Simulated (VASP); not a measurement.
GaF: band structure with SCAN

The system is GaF.

```
CELL_PARAMETERS angstrom
0.00000 2.57696 2.57696
2.57696 0.00000 2.57696
2.57696 2.57696 0.00000
ATOMIC_POSITIONS crystal
Ga 0.25000 0.25000 0.25000
F 0.00000 0.00000 0.00000
```

The cell was built by a generator and needn't be a form met in nature.

- Program: VASP 6.6.1
- Task: band structure
- Functional: SCAN
- Potentials or basis: VASP PAW PBE potentials, release 64 (Ga_d, F)
- Cutoff: 520 eV
- k mesh: 7 × 7 × 7
- Occupations: fermi-dirac, width 0.05 eV
- Spin: spin-orbit coupling, no magnetisation
- Further INCAR settings: ALGO = Normal; EDIFF = 1e-06; NBANDS = 32

```yaml
Pressure: 12.1 GPa
Valence_electrons_inside_the_program's_atomic_spheres: Ga 11.44; F 6.11
```

Wall time 14 min on 1 thread of Intel(R) Xeon(R) Platinum 8559C (Emerald Rapids) (shared host), peak memory 0.33 GiB.

Caveat: the PAW data sets were made with another functional, which shifts forces and pressure a little.
